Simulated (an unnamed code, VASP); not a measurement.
# Cross-check of HfO2 between VASP and the unnamed code, part 3 of 3

Wanted: the spread between two codes on one cell, functional and k mesh. The cell is taken from a series of runs on this material, whose earlier steps may have relaxed, scaled, displaced or heated it; both programs get it as it stands.

VASP 6.6.1 and the unnamed code.

So far: The starting structure; the unnamed code: zone-centre phonons, PBE, pair 1; VASP: zone-centre phonons, PBE, pair 1; Comparison.

## (5) the unnamed code: zone-centre phonons, PBE, pair 2

Level of this step: the unnamed code beside VASP: Kohn-Sham DFT, plane waves, PBE (unnamed code).

Second derivatives magnify differences that forces hide, and they need a tight electronic threshold.

The cell is taken from a series of runs on this material, whose earlier steps may have relaxed, scaled, displaced or heated it; both programs get it as it stands.

Input file input.yaml:

```yaml
crystal:
  lattice:
    - [3.1181450886, 0.0, 0.0]
    - [-1.5590725443, 2.6193810736, 0.0]
    - [0.0, 0.0, 28.7]
  atoms:
    - { symbol: Hf, position: [0.3321190024, 0.6642380047, 0.3484320557] }
    - { symbol: O, position: [0.6672738321, 0.3345476643, 0.3893004181] }
    - { symbol: O, position: [0.6672738321, 0.3345476643, 0.3075636933] }
  periodic: [true, true, false]
kpoints:
  mp_grid: { grid: [12, 12, 1] }
hamiltonian:
  xc: pbe
  pseudopotentials: { kind: paw, paw: { folder: soft_1 } }
scf:
  occupations: { method: fixed }
output:
  eigenvalues: true
phonons:
  method: dfpt
```

On the command line:

```bash
$ dft run input.yaml --threads 4 --pin off --max-ram 16384MiB --backend cpu --events-out ev --progress --plain --runs-dir out
```

Numbers of over 12 decimals in the logs are rounded to 6 here.

Output:

```text
[...]
Crystal: 3 atoms, lattice volume = 234.410 Å³
Basis set: ecut = 420 eV, 4547 PW (Γ), exchange–correlation on 48×48×384 points (8 copies of the dense FFT grid, shifted against one another)
Bands: 23, of which v1, the nominal top of the filled ones, is band 19 counted from 1 (18 counted from 0)
Symmetry: 4 space group operations
[...]
k-point 2: bands = [... 15 lower, -10.9796, -10.3475, -10.2819, -8.3571, -4.7991, -2.0599, -2.0301, -1.8710]
  k-point 42: bands = [... 15 lower, -11.2283, -10.2240, -9.9200, -8.4529, -6.1730, -2.3009, -0.7368, -0.0650]
[...]
ASR residual: 1.548e-4 → 0.000e0 eV/Å²; symmetrization residual: 4.099e-6 eV/Å²
[...]
ASR residual per site (eV/Å²): 1.22e-5 1.37e-4 1.55e-4
  Γ frequencies (cm⁻¹): -132.67 -125.39 0.00 0.00 0.00 381.27 383.62 559.67 684.88
[...]
[key lines of the parts left out:]
SCF converged after 12 iterations
Free energy (F): -16860.166998 eV
Fermi energy:    -8.299679 eV
```

Wall time 61 s (4 threads of Arm Neoverse V2, shared host); peak memory 1.1 GiB.

## (6) VASP: zone-centre phonons, PBE, pair 2

The same cell, functional and mesh now go to VASP, with its own data sets.

Input file INCAR:

```
SYSTEM = HfO2
PREC = Accurate
ENCUT = 600
EDIFF = 1E-08
NELM = 120
ISMEAR = 0
SIGMA = 0.01
LREAL = .FALSE.
ALGO = Normal
GGA = PE
NBANDS = 17
LASPH = .TRUE.
LORBIT = 11
LWAVE = .FALSE.
LCHARG = .FALSE.
ISIF = 2
IBRION = 8
GGA_COMPAT = .FALSE.
EFERMI = MIDGAP
NELMDL = -8
KPAR = 2
```

Input file POSCAR:

```
HfO2
1.0
    3.1181450886      0.0000000000      0.0000000000
   -1.5590725443      2.6193810736      0.0000000000
    0.0000000000      0.0000000000     28.7000000000
Hf O
1 2
Direct
    0.3321190024      0.6642380047      0.3484320557
    0.6672738322      0.3345476643      0.3893004181
    0.6672738322      0.3345476643      0.3075636933
```

Input file KPOINTS:

```
Automatic mesh
0
Gamma
12 12 1
0 0 0
```

The projector-augmented-wave data sets are Hf_pv and O (PBE family, release 64).

On the command line:

```bash
$ mpirun -np 2 vasp_std
```

Output:

```text
[... set-up lines as in an earlier step ...]
 entering main loop
       N       E                     dE             d eps       ncg     rms          rms(c)
DAV:   1     0.151250684883E+03    0.15125E+03   -0.10926E+04  1806   0.107E+03
DAV:   2    -0.132820565829E+02   -0.16453E+03   -0.15881E+03  2014   0.226E+02
DAV:   3    -0.331724955949E+02   -0.19890E+02   -0.19826E+02  1858   0.826E+01
DAV:   4    -0.335070332753E+02   -0.33454E+00   -0.33371E+00  2236   0.116E+01
[...]
DAV:  27    -0.281161594131E+02   -0.74079E-07   -0.12020E-10  1177   0.718E-05    0.167E-05
DAV:  28    -0.281161594299E+02   -0.16848E-07    0.93284E-11  1205   0.381E-05    0.894E-06
DAV:  29    -0.281161594373E+02   -0.73665E-08    0.15285E-10  1207   0.275E-05
   1 F= -.28116159E+02 E0= -.28116159E+02  d E =0.000000E+00
 Linear response reoptimize wavefunctions to high precision
DAV:   1    -0.281161594434E+02   -0.61286E-08    0.16198E-10  1401   0.243E-05
DAV:   2    -0.281161594434E+02   -0.54570E-11    0.17134E-10  1101   0.341E-06
 Linear response DOF=           6
 Linear response progress:
[...]
RMM:  14    -0.360029177878E+00   -0.25878E-07   -0.72973E-08  2794   0.109E-04    0.604E-06
RMM:  15    -0.360029160092E+00    0.17786E-07   -0.68058E-08  2804   0.107E-04    0.547E-06
RMM:  16    -0.360029169524E+00   -0.94319E-08   -0.52862E-08  2850   0.111E-04    0.461E-06
 first order change of Fermi-energy  -0.81429E+00
 force on displaced ion       2 direction 2 :   0.000  -3.046  -0.527
 Linear response progress:
  Degree of freedom:   6/  6
       N       E                     dE             d eps       ncg     rms          rms(c)
RMM:   1    -0.409375337684E+00   -0.40938E+00    0.27566E-01  3255   0.376E+00
RMM:   2    -0.401222911555E+00    0.81524E-02   -0.83430E-03  2188   0.616E-01    0.708E-01
RMM:   3    -0.401730902081E+00   -0.50799E-03   -0.14515E-03  2339   0.223E-01    0.500E-01
RMM:   4    -0.403510795210E+00   -0.17799E-02   -0.26079E-03  2493   0.286E-01    0.137E-01
[...]
RMM:  24    -0.402529651217E+00    0.13659E-08    0.31833E-07  2525   0.109E-04    0.359E-07
RMM:  25    -0.402529650248E+00    0.96933E-09    0.30837E-07  2520   0.109E-04    0.146E-07
RMM:  26    -0.402529650384E+00   -0.13619E-09    0.31037E-07  2315   0.108E-04    0.642E-08
 first order change of Fermi-energy  -0.23498E+01
 force on displaced ion       2 direction 3 :  -0.000  -0.499 -21.373
 Linear response finished
```

From OUTCAR (step 6):

```text
  Total        0.7534116      2.1172442     -0.4654708      0.0000000      0.0000000      0.0000000
  in kB        5.1495111     14.4712027     -3.1814572      0.0000000      0.0000000      0.0000000
  external PRESSURE =       5.4797522 kB  Pullay stress =       0.0000000 kB

 POSITION                                       TOTAL-FORCE (eV/Angst)
 -----------------------------------------------------------------------------------
      0.00000      1.73989     10.00000        -0.000000      0.007223      0.000000
      1.55907      0.87631     11.17292         0.000000     -0.003611     -0.162600
      1.55907      0.87631      8.82708         0.000000     -0.003611      0.162600
 -----------------------------------------------------------------------------------
    total drift:                                0.000038     -0.000177     -0.000113

[... 1 part as in an earlier step ...]

[... 1 further part left out ...]
```

## (7) Comparison

What differs besides the data sets and the points named for the pairs above, as far as they apply: the data sets hold 38 valence electrons in the unnamed code (on its PAW soft_1 files) and 22 in VASP. Total energies have different zeros and are not compared.

The two programs side by side:

```
                                              quantity  unnamed   VASP  difference
optical mode 1 (imaginary, printed as negative) (cm⁻¹)  -132.7  -138.6        +5.9
optical mode 2 (imaginary, printed as negative) (cm⁻¹)  -125.4  -134.6        +9.2
                                 optical mode 3 (cm⁻¹)   381.3   376.4     +1.29 %
                                 optical mode 4 (cm⁻¹)   383.6   379.6     +1.06 %
                                 optical mode 5 (cm⁻¹)   559.7   553.6     +1.10 %
                                 optical mode 6 (cm⁻¹)   684.9   683.5     +0.20 %
```

Modes are paired by rising frequency, not by their patterns, so a pair may set unlike modes beside each other; they are those without the splitting of longitudinal modes. Where the cell holds vacuum, a pressure given here is an average over it and none of the material.

## (8) Summary of results

```
r.m.s. difference of the optical zone-centre modes, each program's sorted by frequency (zone-centre phonons, PBE, pair 1) : 5.8 cm⁻¹
difference in optical mode 3 (zone-centre phonons, PBE, pair 1)                                                           : +1.2 %
r.m.s. difference of the optical zone-centre modes, each program's sorted by frequency (zone-centre phonons, PBE, pair 2) : 5.7 cm⁻¹
difference in optical mode 3 (zone-centre phonons, PBE, pair 2)                                                           : +1.3 %
```

In words: The r.m.s. difference of the optical zone-centre modes, each program's sorted by frequency is 5.8 cm⁻¹ (zone-centre phonons, PBE, pair 1). The data sets hold unlike numbers of valence electrons (38 in the unnamed code and 22 in VASP), so part of the differences may come from the potentials. Among the rows given in per cent, the largest difference of the zone-centre phonons, PBE, pair 1 pair is in optical mode 3, +1.2 %. Among the rows given in per cent, the largest difference of the zone-centre phonons, PBE, pair 2 pair is in optical mode 3, +1.3 %. How closely two codes agree says nothing of how well the functional describes the real material.

[Lines on the potential files, build, host, timing and source positions are cut from VASP's logs without a mark.]

[Logs are printed without paths, hosts, clocks, repeated set-up lines and the standing remarks that a program may print on its own settings, such as how far it seeks lower states.]

[Hosts, paths, dates, database ids (printed as entryN), source tags and the programs' standing remarks are cut or masked in the printed files.]

[VASP runs that did not converge can be left out without a line of their own.]
